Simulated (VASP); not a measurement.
AlSb (zinc blende): the PBEsol highest Γ mode (no LO-TO splitting) against the volume, with the cell scaled uniformly; PBEsol's own equilibrium is at 29.338 Å³/atom. VASP (PAW), 400 eV cut-off, 12×12×12 Γ-centred mesh, Gaussian smearing of 0.010 eV, potentials Al Sb.  Fit ln ω as a straight line in ln V.

| V (Å³/atom) | ln(ω/cm⁻¹) |
|---|---|
| 26.698 | 5.8494 |
| 27.578 | 5.8133 |
| 28.458 | 5.7780 |
| 29.338 | 5.7434 |
| 30.218 | 5.7096 |
| 31.098 | 5.6764 |

Q: Fit the rows as the text says and predict the value at 25.817.

A: The slope is -1.13, a mode Grüneisen parameter of 1.13. The line misses the rows by up to 0.0005 and gives 5.8880 at 25.817. The run gave 5.8865, -0.0015 from the line.

Left out are failed runs and those whose mesh is unfit for this quantity.

The compound is AlSb in the zinc blende structure.
